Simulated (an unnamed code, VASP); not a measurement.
**W (W(110)) in two plane-wave programs**

One calculation is typed for both programs; each brings its own data sets and cutoff. How far apart do they land?

Method: plane waves, with VASP 6.6.1 beside it; single point at PBE, in the unnamed code.

### 1. The structure

The cell holds 16 atoms: 16 W. Its edges and angles: a = 6.344 Å, b = 5.494 Å, c = 21.729 Å, α = 90.0°, β = 90.0°, γ = 54.7°. It derives from W. As first built, before any earlier steps moved the atoms: 4 layers of bcc W, cut at this functional's lattice. Vacuum lies along c.

As a file:

```
W
1.0
     6.34412    0.00000    0.00000
     3.17206    4.48597    0.00000
     0.00000    0.00000   21.72896
W
16
Cartesian
  6.3441 2.2430 7.5000
  3.1721 2.2430 7.5000
  4.7581 0.0000 7.5000
  1.5860 0.0000 7.5000
  0.0000 0.0000 9.7430
  3.1721 0.0000 9.7430
  1.5860 2.2430 9.7430
  4.7581 2.2430 9.7430
  6.3441 2.2430 11.9939
  3.1721 2.2430 11.9939
  4.7581 0.0000 11.9939
  1.5860 0.0000 11.9939
  0.0000 0.0000 14.1439
  3.1721 0.0000 14.1439
  1.5860 2.2430 14.1439
  4.7581 2.2430 14.1439
```

### 2. VASP: single point, PBE

With cell and atoms fixed, the geometry can't cause a difference; cores, projectors, grids and the points listed under the comparison can.

Lines of VASP's logs that name or quote its potential files are left out.

Contents of INCAR:

```
SYSTEM = W
PREC = Normal
ENCUT = 320
EDIFF = 1E-06
NELM = 120
ISMEAR = 1
SIGMA = 0.15
LREAL = Auto
ALGO = Fast
GGA = PE
NBANDS = 64
LASPH = .TRUE.
LORBIT = 11
LWAVE = .FALSE.
LCHARG = .FALSE.
KPAR = 2
NCORE = 4
IDIPOL = 3
LDIPOL = .TRUE.
DIPOL = 0.5 0.5 0.499
LVHAR = .TRUE.
LVACPOTAV = .TRUE.
```

Contents of POSCAR:

```
W
1.0
    6.3441232764      0.0000000000      0.0000000000
    3.1720616382      4.4859725894      0.0000000000
    0.0000000000      0.0000000000     21.7289588841
W
16
Selective dynamics
Direct
    0.7500000000      0.5000000000      0.3451615000  F F F
    0.2500000000      0.5000000000      0.3451615000  F F F
    0.7500000000      0.0000000000      0.3451615000  F F F
    0.2500000000      0.0000000000      0.3451615000  F F F
    0.0000000000      0.0000000000      0.4483871700  F F F
    0.5000000000      0.0000000000      0.4483871700  F F F
    0.0000000000      0.5000000000      0.4483871700  F F F
    0.5000000000      0.5000000000      0.4483871700  F F F
    0.7500000000      0.5000000000      0.5519757552  T T T
    0.2500000000      0.5000000000      0.5519757552  T T T
    0.7500000000      0.0000000000      0.5519757552  T T T
    0.2500000000      0.0000000000      0.5519757552  T T T
    0.0000000000      0.0000000000      0.6509257998  T T T
    0.5000000000      0.0000000000      0.6509257998  T T T
    0.0000000000      0.5000000000      0.6509257998  T T T
    0.5000000000      0.5000000000      0.6509257998  T T T
```

Contents of KPOINTS:

```
Automatic mesh
0
Gamma
5 5 1
0 0 0
```

PAW data sets: W (PBE family, release 64).

Started as:

```sh
mpirun -np 8 vasp_std
```

Numbers of over 12 decimals in the logs are rounded to 6 here.

The program printed:

```text
[banner, memory and clock lines left out]
running    8 mpi-ranks, on    1 nodes
 distrk:  each k-point on    4 cores,    2 groups
 distr:  one band on    4 cores,    1 groups

 POSCAR found type information on POSCAR W
 POSCAR found :  1 types and      16 ions
 LDA part: xc-table for (Slater+PW92), standard interpolation
 POSCAR, INCAR and KPOINTS ok, starting setup
 FFT: planning ... GRIDC
 FFT: planning ... GRID_SOFT
 FFT: planning ... GRID
 WAVECAR not read
 entering main loop
       N       E                     dE             d eps       ncg     rms          rms(c)
DAV:   1     0.361277423590E+03    0.36128E+03   -0.28113E+04  1152   0.823E+02
DAV:   2    -0.153044060632E+03   -0.51432E+03   -0.48490E+03  1632   0.217E+02
DAV:   3    -0.204349648846E+03   -0.51306E+02   -0.49033E+02  1392   0.676E+01
DAV:   4    -0.208643337980E+03   -0.42937E+01   -0.42248E+01  1984   0.159E+01
DAV:   5    -0.208732922724E+03   -0.89585E-01   -0.88807E-01  1736   0.266E+00    0.781E+01
RMM:   6    -0.200762853017E+03    0.79701E+01   -0.16380E+01  1349   0.112E+01    0.347E+01
RMM:   7    -0.338083579123E+03   -0.13732E+03   -0.24273E+02  2119   0.291E+01    0.319E+01
RMM:   8    -0.195982693754E+03    0.14210E+03   -0.77163E+01  1816   0.192E+01    0.802E+00
RMM:   9    -0.196730767996E+03   -0.74807E+00   -0.93274E+00  1804   0.634E+00    0.448E+00
RMM:  10    -0.196624966127E+03    0.10580E+00   -0.14263E+00  1398   0.346E+00    0.357E+00
RMM:  11    -0.196449445611E+03    0.17552E+00   -0.63968E-01  1817   0.180E+00    0.218E+00
RMM:  12    -0.196450871967E+03   -0.14264E-02   -0.93101E-02  1552   0.800E-01    0.148E+00
RMM:  13    -0.196401804262E+03    0.49068E-01   -0.83897E-02  1635   0.598E-01    0.835E-01
RMM:  14    -0.196379938592E+03    0.21866E-01   -0.51774E-02  1838   0.401E-01    0.405E-01
[...]
RMM:  21    -0.196379510029E+03   -0.33083E-04   -0.88167E-05  1775   0.169E-02    0.132E-02
RMM:  22    -0.196379556684E+03   -0.46655E-04   -0.13769E-05  1399   0.850E-03    0.115E-02
RMM:  23    -0.196379604383E+03   -0.47698E-04   -0.84115E-06  1316   0.653E-03    0.655E-03
RMM:  24    -0.196379660881E+03   -0.56499E-04   -0.70153E-06  1261   0.558E-03    0.371E-03
RMM:  25    -0.196379689583E+03   -0.28701E-04   -0.24334E-06   951   0.373E-03    0.246E-03
RMM:  26    -0.196379700593E+03   -0.11010E-04   -0.10450E-06   826   0.269E-03    0.311E-03
RMM:  27    -0.196379703782E+03   -0.31890E-05   -0.41251E-07   768   0.171E-03    0.227E-03
RMM:  28    -0.196379704686E+03   -0.90434E-06   -0.17486E-07   588   0.119E-03
|                                                                             |
|           W    W    AA    RRRRR   N    N  II  N    N   GGGG   !!!           |
|           W    W   A  A   R    R  NN   N  II  NN   N  G    G  !!!           |
|           W    W  A    A  R    R  N N  N  II  N N  N  G       !!!           |
|           W WW W  AAAAAA  RRRRR   N  N N  II  N  N N  G  GGG   !            |
|           WW  WW  A    A  R   R   N   NN  II  N   NN  G    G                |
|           W    W  A    A  R    R  N    N  II  N    N   GGGG   !!!           |
|                                                                             |
|     Did not find any points to average over, which means that no vacuum     |
|     field-free region was found. Please increase the size of  your cell     |
|     in the dimension of the dipole correction to obtain accurate            |
|     workfunction values.                                                    |
|                                                                             |

   1 F= -.19637970E+03 E0= -.19637881E+03  d E =-.267023E-02
```

From OUTCAR (step 2):

```text
ion  position               nearest neighbor table
   1  0.750  0.500  0.345-   3 2.75   3 2.75   4 2.75   4 2.75   8 2.75   7 2.75   2 3.17   2 3.17
                             6 3.17   5 3.17
   2  0.250  0.500  0.345-   4 2.75   3 2.75   4 2.75   3 2.75   8 2.75   7 2.75   1 3.17   1 3.17
                             5 3.17   6 3.17
   3  0.750  0.000  0.345-   1 2.75   1 2.75   2 2.75   2 2.75   6 2.75   5 2.75   4 3.17   4 3.17
                             8 3.17   7 3.17
   4  0.250  0.000  0.345-   2 2.75   1 2.75   2 2.75   1 2.75   6 2.75   5 2.75   3 3.17   3 3.17
                             7 3.17   8 3.17
   5  0.000  0.000  0.448-   7 2.75   7 2.75   8 2.75   8 2.75   3 2.75   4 2.75  12 2.75  11 2.75
                             6 3.17   6 3.17   1 3.17   2 3.17   9 3.18  10 3.18
   6  0.500  0.000  0.448-   8 2.75   7 2.75   8 2.75   7 2.75   3 2.75   4 2.75  12 2.75  11 2.75
                             5 3.17   5 3.17   2 3.17   1 3.17  10 3.18   9 3.18
   7  0.000  0.500  0.448-   5 2.75   5 2.75   6 2.75   6 2.75   1 2.75   2 2.75  10 2.75   9 2.75
                             8 3.17   8 3.17   3 3.17   4 3.17  11 3.18  12 3.18
   8  0.500  0.500  0.448-   6 2.75   5 2.75   6 2.75   5 2.75   1 2.75   2 2.75  10 2.75   9 2.75
                             7 3.17   7 3.17   4 3.17   3 3.17  12 3.18  11 3.18
   9  0.750  0.500  0.552-  15 2.67  16 2.67  11 2.75  11 2.75  12 2.75  12 2.75   7 2.75   8 2.75
                            13 3.11  14 3.11  10 3.17  10 3.17   5 3.18   6 3.18
  10  0.250  0.500  0.552-  15 2.67  16 2.67  12 2.75  11 2.75  12 2.75  11 2.75   7 2.75   8 2.75
                            14 3.11  13 3.11   9 3.17   9 3.17   6 3.18   5 3.18
  11  0.750  0.000  0.552-  13 2.67  14 2.67   9 2.75   9 2.75  10 2.75  10 2.75   5 2.75   6 2.75
                            15 3.11  16 3.11  12 3.17  12 3.17   7 3.18   8 3.18
  12  0.250  0.000  0.552-  13 2.67  14 2.67  10 2.75   9 2.75  10 2.75   9 2.75   5 2.75   6 2.75
                            16 3.11  15 3.11  11 3.17  11 3.17   8 3.18   7 3.18
  13  0.000  0.000  0.651-  11 2.67  12 2.67  15 2.75  15 2.75  16 2.75  16 2.75  10 3.11   9 3.11
                            14 3.17  14 3.17
  14  0.500  0.000  0.651-  11 2.67  12 2.67  16 2.75  15 2.75  16 2.75  15 2.75   9 3.11  10 3.11
                            13 3.17  13 3.17
  15  0.000  0.500  0.651-   9 2.67  10 2.67  13 2.75  13 2.75  14 2.75  14 2.75  12 3.11  11 3.11
                            16 3.17  16 3.17
  16  0.500  0.500  0.651-   9 2.67  10 2.67  14 2.75  13 2.75  14 2.75  13 2.75  11 3.11  12 3.11
                            15 3.17  15 3.17

  LATTYP: Found a base centered orthorhombic cell.
 ALAT       =     6.3441232764
 B/A-ratio  =     1.4142135624
 C/A-ratio  =     3.4250530668

 Subroutine GETGRP returns: Found  4 space group operations
 (whereof  4 operations were pure point group operations)

The static configuration has the point symmetry C_2v.

 Found      9 irreducible k-points:

   k-points           NKPTS =      9   k-points in BZ     NKDIM =      9   number of bands    NBANDS=     64

   dimension x,y,z NGX =    28 NGY =   24 NGZ =   96
   dimension x,y,z NGXF=    56 NGYF=   48 NGZF=  192

   ENCUT  =  320.0 eV  23.52 Ry    4.85 a.u.   9.25  8.01 31.69*2*pi/ulx,y,z

   NELECT =      96.0000    total number of electrons

 k-points in reciprocal lattice and weights: Automatic mesh
   0.00000000  0.00000000  0.00000000       0.040
   0.20000000  0.00000000  0.00000000       0.160
   0.40000000  0.00000000  0.00000000       0.160
   0.00000000  0.20000000  0.00000000       0.080
   0.40000000  0.20000000  0.00000000       0.080
  -0.40000000  0.20000000  0.00000000       0.160
  -0.20000000  0.20000000  0.00000000       0.160
   0.00000000  0.40000000  0.00000000       0.080
  -0.20000000  0.40000000  0.00000000       0.080

 dipolmoment           0.000000      0.000000     -0.018062 electrons x Angstroem

 average (electrostatic) potential at core
       1 -45.3072       2 -45.3072       3 -45.3072       4 -45.3072       5 -45.4642
       6 -45.4642       7 -45.4642       8 -45.4642       9 -45.4007      10 -45.4007
      11 -45.4007      12 -45.4007      13 -45.2241      14 -45.2241      15 -45.2241
      16 -45.2241

 E-fermi :   0.4083

 k-point     1 :       0.0000    0.0000    0.0000
  band No.  band energies     occupation
    ...
     38      -0.9681      2.00000
     39      -0.9583      2.00000
     40      -0.7755      2.00000
     41      -0.4429      2.00000
     42       0.0880      2.01008
     43       0.9383     -0.00001
     44       1.0696     -0.00000
     45       1.0812     -0.00000
     46       1.1226     -0.00000
     47       1.1226     -0.00000
    ...

 k-point     2 :       0.2000    0.0000    0.0000
  band No.  band energies     occupation
    ...
     41      -0.3724      2.00000
     42       0.0297      2.00208
     43       0.2124      2.06912
     44       0.2726      2.02431
     45       0.3601      1.51338
     46       0.4674      0.38696
     47       0.4749      0.32440
     48       0.4781      0.29867
     49       0.8829     -0.00007
     50       1.4378     -0.00000
    ...

 k-point     3 :       0.4000    0.0000    0.0000
  band No.  band energies     occupation
    ...
     45      -0.5508      2.00000
     46      -0.1462      2.00000
     47       0.1437      2.03171
     48       0.2536      2.05617
     49       0.4476      0.57286
     50       0.6420     -0.05000
     51       0.7381     -0.00798
     52       1.0949     -0.00000
     53       1.1012     -0.00000
     54       1.2196     -0.00000
    ...

  Total      -23.3407244    -13.5932866     -7.2157277      0.0000000      0.0000000      0.0000000
  in kB      -60.4724781    -35.2182610    -18.6949183      0.0000000      0.0000000      0.0000000
  external PRESSURE =     -38.1285525 kB  Pullay stress =       0.0000000 kB

  energy-cutoff  :      320.00
  volume of cell :      618.40
      direct lattice vectors                 reciprocal lattice vectors
     6.344123276  0.000000000  0.000000000     0.157626193 -0.111458550  0.000000000
     3.172061638  4.485972589  0.000000000     0.000000000  0.222917100  0.000000000
     0.000000000  0.000000000 21.728958884     0.000000000  0.000000000  0.046021533

 POSITION                                       TOTAL-FORCE (eV/Angst)
 -----------------------------------------------------------------------------------
      6.34412      2.24299      7.50000        -0.000000     -0.000000      0.683739
      3.17206      2.24299      7.50000        -0.000000      0.000000      0.683739
      4.75809      0.00000      7.50000         0.000000     -0.000000      0.683739
      1.58603      0.00000      7.50000        -0.000000     -0.000000      0.683739
      0.00000      0.00000      9.74299        -0.000000      0.000000     -0.684750
      3.17206      0.00000      9.74299        -0.000000     -0.000000     -0.684750
      1.58603      2.24299      9.74299         0.000000     -0.000000     -0.684750
      4.75809      2.24299      9.74299        -0.000000      0.000000     -0.684750
      6.34412      2.24299     11.99386        -0.000000     -0.000000     -0.000847
      3.17206      2.24299     11.99386        -0.000000     -0.000000     -0.000847
      4.75809      0.00000     11.99386        -0.000000     -0.000000     -0.000847
      1.58603      0.00000     11.99386        -0.000000     -0.000000     -0.000847
      0.00000      0.00000     14.14394        -0.000000      0.000000      0.001858
      3.17206      0.00000     14.14394         0.000000     -0.000000      0.001858
      1.58603      2.24299     14.14394         0.000000     -0.000000      0.001858
      4.75809      2.24299     14.14394        -0.000000      0.000000      0.001858
 -----------------------------------------------------------------------------------
    total drift:                                0.000000     -0.000000     -0.004709

  FREE ENERGIE OF THE ION-ELECTRON SYSTEM (eV)
  ---------------------------------------------------
  free  energy   TOTEN  =      -196.3797046860 eV

  energy  without entropy=     -196.3770344566  energy(sigma->0) =     -196.37881461

 vacuum level on the upper side and lower side of the slab         5.239         5.354

 total charge
# of ion       s       p       d       tot
------------------------------------------
    1        0.673   0.537   4.037   5.247
    2        0.673   0.537   4.037   5.247
    3        0.673   0.537   4.037   5.247
    4        0.673   0.537   4.037   5.247
    5        0.674   0.687   4.199   5.559
    6        0.674   0.687   4.199   5.559
    7        0.674   0.687   4.199   5.559
    8        0.674   0.687   4.199   5.559
    9        0.685   0.708   4.247   5.640
   10        0.685   0.708   4.247   5.640
   11        0.685   0.708   4.247   5.640
   12        0.685   0.708   4.247   5.640
   13        0.686   0.558   4.092   5.337
   14        0.686   0.558   4.092   5.337
   15        0.686   0.558   4.092   5.337
   16        0.686   0.558   4.092   5.337
--------------------------------------------------
tot         10.873   9.961  66.300  87.134

[... 3 further parts left out ...]
```

The data set W keeps the semicore shell frozen, which is cheaper and a little less accurate.

(Continued in part 2 of 2.)

[Lines on the potential files, build, host, timing and source positions are cut from VASP's logs without a mark.]

[Logs are printed without paths, hosts, clocks, repeated set-up lines and the standing remarks that a program may print on its own settings, such as how far it seeks lower states.]

[Hosts, paths, dates, database ids (printed as entryN), source tags and the programs' standing remarks are cut or masked in the printed files.]
